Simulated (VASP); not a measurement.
# In20P20HF in VASP: single point with PBE+D3(BJ)

Aim: the single point of In20P20HF with PBE+D3(BJ).

All numbers are computed with VASP 6.6.1; they aren't measurements. Logs are shortened: lines on timing, memory, paths and dates and some standing lists are left out, and cuts for length are marked.

## (1) Starting point

The cell holds a slab with vacuum, 42 atoms: a = 8.300 Å, b = 11.738 Å, c = 23.800 Å, α = 90.00°, β = 90.00°, γ = 90.00°.

The cell was built by a generator and needn't be a form met in nature.

## (2) Single point, PBE+D3(BJ)

The input, INCAR:

```
PREC = Accurate
ENCUT = 400
EDIFF = 1E-7
ISMEAR = 0
SIGMA = 0.05
LREAL = Auto
LASPH = T
NELM = 80
ALGO = Fast
ISIF = 2
LWAVE = F
LCHARG = F
GGA = PE
IVDW = 12
ISYM = 0
```

The input, KPOINTS:

```
Automatic mesh
0
Gamma
  2 2 1
```

The input, POSCAR:

```
In20P20HF
1.0
    8.3000193976      0.0000000000      0.0000000000
    0.0000000000     11.7380000000      0.0000000000
    0.0000000000      0.0000000000     23.8000193976
In P F H
20 20 1 1
Direct
    0.0000000000      0.0000000000      0.1050419312
    0.7500000000      0.2500000000      0.1922269378
    0.2500000000      0.2500000000      0.1922269378
    0.5000000000      0.0000000000      0.1050419312
    0.5000000000      0.0000000000      0.2794119445
    0.2500000000      0.2500000000      0.3665969511
    0.7500000000      0.2500000000      0.3665969511
    0.0000000000      0.0000000000      0.2794119445
    0.0000000000      0.0000000000      0.4537819578
    0.5000000000      0.0000000000      0.4537819578
    0.0000000000      0.5000000000      0.1050419312
    0.7500000000      0.7500000000      0.1922269378
    0.2500000000      0.7500000000      0.1922269378
    0.5000000000      0.5000000000      0.1050419312
    0.5000000000      0.5000000000      0.2794119445
    0.2500000000      0.7500000000      0.3665969511
    0.7500000000      0.7500000000      0.3665969511
    0.0000000000      0.5000000000      0.2794119445
    0.0000000000      0.5000000000      0.4537819578
    0.5000000000      0.5000000000      0.4537819578
    0.0000000000      0.3750000000      0.1922269378
    0.5000000000      0.3750000000      0.1922269378
    0.7500000000      0.1250000000      0.1050419312
    0.2500000000      0.1250000000      0.1050419312
    0.5000000000      0.3750000000      0.3665969511
    0.0000000000      0.3750000000      0.3665969511
    0.2500000000      0.1250000000      0.2794119445
    0.7500000000      0.1250000000      0.2794119445
    0.7500000000      0.1250000000      0.4537819578
    0.2500000000      0.1250000000      0.4537819578
    0.0000000000      0.8750000000      0.1922269378
    0.5000000000      0.8750000000      0.1922269378
    0.7500000000      0.6250000000      0.1050419312
    0.2500000000      0.6250000000      0.1050419312
    0.5000000000      0.8750000000      0.3665969511
    0.0000000000      0.8750000000      0.3665969511
    0.2500000000      0.6250000000      0.2794119445
    0.7500000000      0.6250000000      0.2794119445
    0.7500000000      0.6250000000      0.4537819578
    0.2500000000      0.6250000000      0.4537819578
    0.5000000000      0.5000000000      0.5315423986
    0.2500000000      0.6250000000      0.5117651038
```

Potentials or basis: VASP PAW PBE potentials, release 64 (In_d, P, F, H).

Run with:

```console
$ cat potpaw_PBE.64/In_d/POTCAR potpaw_PBE.64/P/POTCAR potpaw_PBE.64/F/POTCAR potpaw_PBE.64/H/POTCAR > POTCAR
$ mpirun -np 8 vasp_std > vasp.out
```

OUTCAR:

```text
PREC = Accurate
   ENCUT = 400
   EDIFF = 1E-7
   ISMEAR = 0
   LREAL = Auto
   LASPH = T
   NELM = 80
   ISIF = 2
   GGA = PE
   IVDW = 12
   ISYM = 0
 IVDW          = 12

 ion  position               nearest neighbor table
   1  0.000  0.000  0.105-  31 2.54  24 2.54  23 2.54
   2  0.750  0.250  0.192-  23 2.54  22 2.54  21 2.54  28 2.54
   3  0.250  0.250  0.192-  24 2.54  22 2.54  21 2.54  27 2.54
   4  0.500  0.000  0.105-  32 2.54  24 2.54  23 2.54
   5  0.500  0.000  0.279-  35 2.54  28 2.54  27 2.54  32 2.54
   6  0.250  0.250  0.367-  27 2.54  26 2.54  25 2.54  30 2.54
   7  0.750  0.250  0.367-  28 2.54  26 2.54  25 2.54  29 2.54
   8  0.000  0.000  0.279-  36 2.54  28 2.54  27 2.54  31 2.54
   9  0.000  0.000  0.454-  29 2.54  30 2.54  36 2.54
  10  0.500  0.000  0.454-  29 2.54  30 2.54  35 2.54
  11  0.000  0.500  0.105-  21 2.54  33 2.54  34 2.54
  12  0.750  0.750  0.192-  33 2.54  32 2.54  31 2.54  38 2.54
  13  0.250  0.750  0.192-  34 2.54  32 2.54  31 2.54  37 2.54
  14  0.500  0.500  0.105-  22 2.54  33 2.54  34 2.54
  15  0.500  0.500  0.279-  25 2.54  37 2.54  38 2.54  22 2.54
  16  0.250  0.750  0.367-  37 2.54  36 2.54  35 2.54  40 2.54
  17  0.750  0.750  0.367-  38 2.54  36 2.54  35 2.54  39 2.54
  18  0.000  0.500  0.279-  26 2.54  37 2.54  38 2.54  21 2.54
  19  0.000  0.500  0.454-  39 2.54  40 2.54  26 2.54
  20  0.500  0.500  0.454-  41 1.85  40 2.54  39 2.54  25 2.54
  21  0.000  0.375  0.192-  11 2.54   3 2.54   2 2.54  18 2.54
  22  0.500  0.375  0.192-  14 2.54   3 2.54   2 2.54  15 2.54
  23  0.750  0.125  0.105-   2 2.54   1 2.54   4 2.54
  24  0.250  0.125  0.105-   3 2.54   1 2.54   4 2.54
  25  0.500  0.375  0.367-  15 2.54   7 2.54   6 2.54  20 2.54
  26  0.000  0.375  0.367-  18 2.54   7 2.54   6 2.54  19 2.54
  27  0.250  0.125  0.279-   6 2.54   5 2.54   8 2.54   3 2.54
  28  0.750  0.125  0.279-   7 2.54   5 2.54   8 2.54   2 2.54
  29  0.750  0.125  0.454-   9 2.54  10 2.54   7 2.54
  30  0.250  0.125  0.454-   9 2.54  10 2.54   6 2.54
  31  0.000  0.875  0.192-   1 2.54  12 2.54  13 2.54   8 2.54
  32  0.500  0.875  0.192-   4 2.54  12 2.54  13 2.54   5 2.54
  33  0.750  0.625  0.105-  12 2.54  11 2.54  14 2.54
  34  0.250  0.625  0.105-  13 2.54  11 2.54  14 2.54
  35  0.500  0.875  0.367-   5 2.54  16 2.54  17 2.54  10 2.54
  36  0.000  0.875  0.367-   8 2.54  16 2.54  17 2.54   9 2.54
  37  0.250  0.625  0.279-  16 2.54  15 2.54  18 2.54  13 2.54
  38  0.750  0.625  0.279-  17 2.54  15 2.54  18 2.54  12 2.54
  39  0.750  0.625  0.454-  19 2.54  20 2.54  17 2.54
  40  0.250  0.625  0.454-  42 1.38  20 2.54  19 2.54  16 2.54
  41  0.500  0.500  0.532-  20 1.85
  42  0.250  0.625  0.512-  40 1.38

IMPORTANT INFORMATION: All symmetrisations will be switched off!
NOSYMM: (Re-)initialisation of all symmetry stuff for point group C_1.

----------------------------------------------------------------------------------------

                                     Primitive cell

  volume of cell :    2318.7318

  direct lattice vectors                    reciprocal lattice vectors
     8.300019398  0.000000000  0.000000000     0.120481646  0.000000000  0.000000000
     0.000000000 11.738000000  0.000000000     0.000000000  0.085193389  0.000000000
     0.000000000  0.000000000 23.800019398     0.000000000  0.000000000  0.042016772

  length of vectors
     8.300019398 11.738000000 23.800019398     0.120481646  0.085193389  0.042016772

  position of ions in fractional coordinates (direct lattice)
     0.000000000  0.000000000  0.105041931
     0.750000000  0.250000000  0.192226938
     0.250000000  0.250000000  0.192226938
     0.500000000  0.000000000  0.105041931
     0.500000000  0.000000000  0.279411944
     0.250000000  0.250000000  0.366596951
[... 34 lines left out ...]
     0.500000000  0.500000000  0.531542399
     0.250000000  0.625000000  0.511765104

  ion indices of the primitive-cell ions
   primitive index   ion index
                 1           1
                 2           2
                 3           3
                 4           4
                 5           5
                 6           6
[... 34 lines left out ...]
                41          41
                42          42

----------------------------------------------------------------------------------------

 KPOINTS: Automatic mesh

Automatic generation of k-mesh.
 Grid dimensions read from file:
 generate k-points for:    2    2    1

 Generating k-lattice:

  Cartesian coordinates                     Fractional coordinates (reciprocal lattice)
     0.060240823  0.000000000  0.000000000     0.500000000  0.000000000  0.000000000
     0.000000000  0.042596694  0.000000000     0.000000000  0.500000000  0.000000000
     0.000000000  0.000000000  0.042016772     0.000000000  0.000000000  1.000000000

  Length of vectors
     0.060240823  0.042596694  0.042016772

  Shift w.r.t. Gamma in fractional coordinates (k-lattice)
     0.000000000  0.000000000  0.000000000

 Subroutine IBZKPT returns following result:
 ===========================================

 Found      4 irreducible k-points:

 Following reciprocal coordinates:
            Coordinates               Weight
  0.000000  0.000000  0.000000      1.000000
  0.500000  0.000000  0.000000      1.000000
  0.000000  0.500000  0.000000      1.000000
  0.500000  0.500000  0.000000      1.000000
   k-points           NKPTS =      4   k-points in BZ     NKDIM =      4   number of bands    NBANDS=    224
   number of dos      NEDOS =    301   number of ions     NIONS =     42
   total plane-waves  NPLWV = 691200
   dimension x,y,z NGX =    54 NGY =   80 NGZ =  160
   dimension x,y,z NGXF=   108 NGYF=  160 NGZF=  320
   ions per type =              20  20   1   1
   NGX,Y,Z   is equivalent  to a cutoff of  10.82, 11.33, 11.18 a.u.
   NGXF,Y,Z  is equivalent  to a cutoff of  21.63, 22.66, 22.35 a.u.
 SYSTEM =  unknown system
   PREC   = accura    normal or accurate (medium, high low for compatibility)
   ISTART =      0    job   : 0-new  1-cont  2-samecut
   ICHARG =      2    charge: 1-file 2-atom 10-const
   ISPIN  =      1    spin polarized calculation?
   LNONCOLLINEAR =      F non collinear calculations
   LSORBIT =      F    spin-orbit coupling
   LASPH  =      T    aspherical Exc in radial PAW
   ENCUT  =  400.0 eV  29.40 Ry    5.42 a.u.  13.54 19.14 38.81*2*pi/ulx,y,z
   NELM   =     80;   NELMIN=  2; NELMDL= -5     # of ELM steps
   EDIFF  = 0.1E-06   stopping-criterion for ELM
   LREAL  =      T    real-space projection
   EDIFFG = 0.1E-05   stopping-criterion for IOM
   NSW    =      0    number of steps for IOM
   IBRION =     -1    ionic relax: 0-MD 1-quasi-New 2-CG
   NFREE  =      0    steps in history (QN), initial steepest desc. (CG)
   ISIF   =      2    stress and relaxation
   ISYM   =      0    0-nonsym 1-usesym 2-fastsym
   POTIM  = 0.5000    time-step for ionic-motion
   TEBEG  =    0.0;   TEEND  =   0.0 temperature during run
   PSTRESS=    0.0 pullay stress
   NELECT =     368.0000    total number of electrons
   NUPDOWN=      -1.0000    fix difference up-down
   EMIN   =  10.00;   EMAX   =-10.00  energy-range for DOS
   EFERMI =   0.00;   METHOD = LEGACY
   ISMEAR =     0;   SIGMA  =   0.05  broadening in eV -4-tet -1-fermi 0-gaus
   EFERMI_NEDOS =   21; number of points for ismear=-14 and -15
   IALGO  =     68    algorithm
   IMIX   =      4    mixing-type and parameters
     AMIX     =   0.40;   BMIX     =  1.00
     AMIX_MAG =   1.60;   BMIX_MAG =  1.00
  volume/ion in A,a.u.               =      55.21       372.56
  Fermi-wavevector in a.u.,A,eV,Ry     =   0.886354  1.674966 10.689058  0.785624
  Thomas-Fermi vector in A             =   2.007509
   LORBIT       =      0    0 simple, 1 ext, 2 COOP (PROOUT), +10 PAW based schemes
   GGA     = PE    functional components
   LHFCALC =     F    Hartree Fock is set to
   AEXX    =    0.0000 exact exchange contribution
   IVDW    =    12    specifies the selected vdW correction
   LEPSILON=     F    determine dielectric tensor
   LRPA    =     F    only Hartree local field effects (RPA)
 non-spin polarized calculation
 RMM-DIIS sequential band-by-band and
 Gauss-broadening in eV      SIGMA  =   0.05
  energy-cutoff  :      400.00
  volume of cell :     2318.73
 maximum number of plane-waves:     42137
   NGX = 27   NGY = 39   NGZ = 77

 number of electron     367.9999911 magnetization

 Free energy of the ion-electron system (eV)
  ---------------------------------------------------
  ext. energy  EPLUGINS =         0.00000000
  ---------------------------------------------------
  free energy    TOTEN  =      -163.63956563 eV

  energy without entropy =     -163.63955262  energy(sigma->0) =     -163.63955912

 E-fermi :  -0.3075     XC(G=0):  -4.7163

 val. band max:       -0.4413287210   @ k =   0.0000   0.5000   0.0000
 cond. band min:      -0.1752128951   @ k =   0.0000   0.0000   0.0000
 fundamental gap:      0.2661158258
 Fermi energy:        -0.3075202693

 k-point     1 :       0.0000    0.0000    0.0000
  band No.  band energies     occupation
      1     -22.9878      2.00000
      2     -15.0853      2.00000
      3     -15.0478      2.00000
      4     -15.0414      2.00000
      5     -15.0263      2.00000
      6     -14.9951      2.00000
[... 188 lines left out ...]
    195       1.6163      0.00000
    196       1.7812      0.00000

 k-point     2 :       0.5000    0.0000    0.0000
  band No.  band energies     occupation
      1     -22.9874      2.00000
      2     -15.0834      2.00000
      3     -15.0446      2.00000
      4     -15.0379      2.00000
      5     -15.0238      2.00000
      6     -14.9941      2.00000
[... 188 lines left out ...]
    195       2.2964      0.00000
    196       2.3657      0.00000

 k-point     3 :       0.0000    0.5000    0.0000
  band No.  band energies     occupation
      1     -22.9877      2.00000
      2     -15.0852      2.00000
      3     -15.0458      2.00000
      4     -15.0412      2.00000
      5     -15.0278      2.00000
      6     -14.9957      2.00000
[... 188 lines left out ...]
    195       1.8388      0.00000
    196       1.8886      0.00000

 k-point     4 :       0.5000    0.5000    0.0000
  band No.  band energies     occupation
      1     -22.9876      2.00000
      2     -15.0834      2.00000
      3     -15.0438      2.00000
      4     -15.0379      2.00000
      5     -15.0246      2.00000
      6     -14.9934      2.00000
[... 188 lines left out ...]
    195       2.2397      0.00000
    196       2.2904      0.00000
 [bands above 196 left out]

------------------------ aborting loop because EDIFF is reached ----------------------------------------

 Edisp (eV)   -9.71805

 E8    (eV) :    -4.4273

  FORCE on cell =-STRESS in cart. coord.  units (eV):
  Direction    XX          YY          ZZ          XY          YZ          ZX
  --------------------------------------------------------------------------------------
  -------------------------------------------------------------------------------------
  Total       1.13339    -4.45013    16.06865     0.68341    -2.06371    -0.46663
  in kB       0.78314    -3.07491    11.10298     0.47222    -1.42596    -0.32243
  external pressure =        2.94 kB  Pullay stress =        0.00 kB

 VOLUME and BASIS-vectors are now :
 -----------------------------------------------------------------------------
  energy-cutoff  :      400.00
  volume of cell :     2318.73
      direct lattice vectors                 reciprocal lattice vectors
     8.300019398  0.000000000  0.000000000     0.120481646  0.000000000  0.000000000
     0.000000000 11.738000000  0.000000000     0.000000000  0.085193389  0.000000000
     0.000000000  0.000000000 23.800019398     0.000000000  0.000000000  0.042016772

 POSITION                                       TOTAL-FORCE (eV/Angst)
 -----------------------------------------------------------------------------------
      0.00000      0.00000      2.50000         0.006364      1.029241      0.949694
      6.22501      2.93450      4.57500        -0.011065     -0.379805      0.143205
      2.07500      2.93450      4.57500         0.012825     -0.394037      0.163810
      4.15001      0.00000      2.50000        -0.006241      1.035464      0.934312
      4.15001      0.00000      6.65001        -0.032412      0.446181     -0.008936
      2.07500      2.93450      8.72501         0.032957     -0.433888     -0.162131
[... 34 lines left out ...]
      4.15001      5.86900     12.65072        -0.196515     -0.682314      4.060943
      2.07500      7.33625     12.18002         0.114231      0.868856      0.975825
 -----------------------------------------------------------------------------------
    total drift:                                0.000025      0.003861      0.007467

  FREE ENERGIE OF THE ION-ELECTRON SYSTEM (eV)
  ---------------------------------------------------
  free  energy   TOTEN  =      -173.3576115284 eV

  energy  without entropy=     -173.3575985233  energy(sigma->0) =     -173.35760503
```

It took 13 min on 8 MPI ranks of Intel Xeon Platinum 8488C (Sapphire Rapids), shared host; peak memory 0.52 GiB.

Results:

* Free energy: -173.3576 eV
* Largest force: 4.123 eV/Å
* Band gap on the k mesh: 0.27 eV, indirect (least direct gap 0.32 eV)
* Dispersion energy per atom: -0.231 eV

Forces on the atoms (eV/Å):
```
In   0.006  1.029  0.950
In  -0.011 -0.380  0.143
In   0.013 -0.394  0.164
In  -0.006  1.035  0.934
In  -0.032  0.446 -0.009
In   0.033 -0.434 -0.162
In  -0.032 -0.407 -0.053
In   0.041  0.404  0.081
In  -0.033  1.077 -0.996
In   0.034  1.112 -0.923
In  -0.056  1.007  0.953
In   0.004 -0.400  0.172
In  -0.006 -0.227  0.032
In   0.058  0.997  0.992
In   0.108  0.289  0.042
In  -0.149  0.568 -0.369
In   0.251 -0.535  0.137
In  -0.113  0.370 -0.023
In  -0.723  0.818 -0.957
In   0.633  0.396 -3.881
P    0.012 -0.534 -0.228
P   -0.014 -0.528 -0.276
P   -0.001 -0.273 -1.225
P    0.001 -0.273 -1.239
P   -0.107 -0.326  0.265
P    0.113 -0.433  0.252
P    0.011 -0.065 -0.032
P   -0.007 -0.052 -0.007
P    0.012 -0.296  1.208
P   -0.009 -0.317  1.255
P   -0.002 -0.558 -0.238
P    0.002 -0.562 -0.222
P   -0.001 -0.286 -1.263
P   -0.001 -0.199 -1.133
P    0.010 -0.603  0.268
P    0.002 -0.471  0.092
P    0.002 -0.217  0.399
P   -0.004 -0.064 -0.071
P    0.313  0.195  0.527
P   -0.267 -1.093 -0.598
F   -0.197 -0.682  4.061
H    0.114  0.869  0.976
```

Caveat: the cutoff is under 1.25 times the usual one of these potentials, so pressure, stress and relaxed cells hold a basis-set (Pulay) error; spin-orbit coupling is left out, which moves the levels of the heavy elements. A hybrid or GW would open this gap; PBE tends to underestimate it.
